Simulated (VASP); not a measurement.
Input:

```
CELL_PARAMETERS angstrom
     -1.88838     1.88838     4.76582
      1.88838    -1.88838     4.76582
      1.88838     1.88838    -4.76582
ATOMIC_POSITIONS crystal
  Ti 0.75000 0.25000 0.50000
  Ti 0.00000 0.00000 0.00000
  O  0.54195 0.04195 0.50000
  O  0.79195 0.79195 0.00000
  O  0.20805 0.20805 0.00000
  O  0.95805 0.45805 0.50000
```

Calculation: PBEsol GGA, VASP's PBE PAW potentials (set 64) (plane waves; VASP). Numerical set-up: 520 eV cut-off, 9×9×9 Γ-centred mesh, tetrahedra with Blöchl corrections, potentials Ti_sv O, 28 bands (four of them empty).

Question: Tabulate the total density of states (states/eV per cell) against energy (eV; zero at the valence-band maximum or, without a gap, the Fermi level).

Answer: 
| E (eV) | DOS (states/eV) |
|---|---|
| -9.90 | 0.00 |
| -9.69 | 0.00 |
| -9.38 | 0.00 |
| -9.17 | 0.00 |
| -8.86 | 0.00 |
| -8.65 | 0.00 |
| -8.33 | 0.00 |
| -8.13 | 0.00 |
| -7.81 | 0.00 |
| -7.60 | 0.00 |
| -7.29 | 0.00 |
| -7.08 | 0.00 |
| -6.77 | 0.00 |
| -6.56 | 0.00 |
| -6.24 | 0.00 |
| -6.03 | 0.00 |
| -5.72 | 0.00 |
| -5.51 | 0.00 |
| -5.20 | 0.00 |
| -4.99 | 0.00 |
| -4.67 | 7.75 |
| -4.47 | 3.95 |
| -4.15 | 5.50 |
| -3.94 | 7.50 |
| -3.63 | 7.30 |
| -3.42 | 3.70 |
| -3.11 | 5.25 |
| -2.90 | 3.65 |
| -2.58 | 4.38 |
| -2.37 | 4.96 |
| -2.06 | 5.55 |
| -1.85 | 4.57 |
| -1.54 | 4.08 |
| -1.33 | 3.84 |
| -1.01 | 6.61 |
| -0.80 | 5.81 |
| -0.49 | 5.84 |
| -0.28 | 4.05 |
| 0.03 | 0.11 |
| 0.24 | 0.00 |
| 0.55 | 0.00 |
| 0.76 | 0.00 |
| 1.08 | 0.00 |
| 1.29 | 0.00 |
| 1.60 | 0.00 |
| 1.81 | 0.00 |
| 2.12 | 0.03 |
| 2.33 | 0.24 |
| 2.65 | 0.84 |
| 2.86 | 2.31 |
The table stops in the lower conduction band: only four empty bands were computed, so the density of states higher up would be incomplete.
Within 2 eV below the valence-band maximum the largest weight inside VASP's projection spheres is O p.

The compound is TiO2 in the anatase structure, one of several forms; rutile is the usual stable one. It was relaxed first.
